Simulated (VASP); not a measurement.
Method: revPBE GGA, VASP's PBE PAW potentials (set 64) (plane waves; VASP).

The input files of a VASP run:

### KPOINTS
```
kpoints
0
Gamma
 6 6 6
0 0 0
```

**INCAR**
```
SYSTEM = TlBr
PREC = Accurate
ENCUT = 520
EDIFF = 1E-7
NELM = 100
ALGO = Normal
LREAL = .FALSE.
LASPH = .TRUE.
ISMEAR = 0
SIGMA = 0.05
GGA = RE
LMAXMIX = 4
LWAVE = .FALSE.
LCHARG = .FALSE.
ISIF = 2
```

POSCAR:
```
TlBr
1
    4.1175800522     0.0000000000     0.0000000000
    0.0000000000     4.1175800522     0.0000000000
    0.0000000000     0.0000000000     4.1175800522
Tl Br
1 1
Direct
  0.0000000000   0.0000000000   0.0000000000
  0.5000000000   0.5000000000   0.5000000000
```

POTCAR, in this order: Tl_d Br (PBE.64 set). Program: vasp_std.

What VASP printed:

File OSZICAR:
```
       N       E                     dE             d eps       ncg     rms          rms(c)
DAV:   1     0.976532746370E+02    0.97653E+02   -0.99039E+03   584   0.123E+03
DAV:   2    -0.936381670621E+00   -0.98590E+02   -0.95688E+02   662   0.244E+02
DAV:   3    -0.537822425500E+01   -0.44418E+01   -0.44312E+01   674   0.446E+01
DAV:   4    -0.540225365322E+01   -0.24029E-01   -0.24027E-01   650   0.406E+00
DAV:   5    -0.540247665815E+01   -0.22300E-03   -0.22300E-03   650   0.390E-01    0.245E+00
DAV:   6    -0.508561703202E+01    0.31686E+00   -0.54206E-01   646   0.377E+00    0.147E+00
DAV:   7    -0.505023179987E+01    0.35385E-01   -0.19797E-01   578   0.207E+00    0.824E-01
DAV:   8    -0.505394371012E+01   -0.37119E-02   -0.26467E-02   596   0.117E+00    0.147E-01
DAV:   9    -0.505392529380E+01    0.18416E-04   -0.22497E-03   644   0.261E-01    0.104E-01
DAV:  10    -0.505430344515E+01   -0.37815E-03   -0.82490E-04   566   0.163E-01    0.289E-02
DAV:  11    -0.505430792111E+01   -0.44760E-05   -0.77168E-05   644   0.649E-02    0.741E-03
DAV:  12    -0.505431038637E+01   -0.24653E-05   -0.70451E-06   578   0.171E-02    0.273E-03
DAV:  13    -0.505431080566E+01   -0.41928E-06   -0.71923E-07   596   0.568E-03    0.140E-03
DAV:  14    -0.505431091990E+01   -0.11424E-06   -0.74251E-08   510   0.189E-03    0.328E-04
DAV:  15    -0.505431093196E+01   -0.12065E-07   -0.39875E-09   280   0.467E-04
   1 F= -.50543109E+01 E0= -.50543109E+01  d E =-.451441E-17
```

**OUTCAR**
```
------------------------ aborting loop because EDIFF is reached ----------------------------------------
  FORCE on cell =-STRESS in cart. coord.  units (eV):
  Direction    XX          YY          ZZ          XY          YZ          ZX
  --------------------------------------------------------------------------------------
  Total        0.1904967      0.1904967      0.1904967      0.0000000      0.0000000     -0.0000000
  in kB        4.3719159      4.3719159      4.3719159      0.0000000      0.0000000     -0.0000000
  external PRESSURE =       4.3719159 kB  Pullay stress =       0.0000000 kB
  volume of cell :       69.81
      direct lattice vectors                 reciprocal lattice vectors
     4.117580052  0.000000000  0.000000000     0.242861095  0.000000000  0.000000000
     0.000000000  4.117580052  0.000000000     0.000000000  0.242861095  0.000000000
     0.000000000  0.000000000  4.117580052     0.000000000  0.000000000  0.242861095
  FREE ENERGIE OF THE ION-ELECTRON SYSTEM (eV)
  ---------------------------------------------------
  free  energy   TOTEN  =        -5.0543109320 eV

  energy  without entropy=       -5.0543109320  energy(sigma->0) =       -5.05431093
```
(Selected blocks of OUTCAR.)

The compound is TlBr in the CsCl type structure. This cell is one point of a volume scan, at 0.97 of the reference volume.
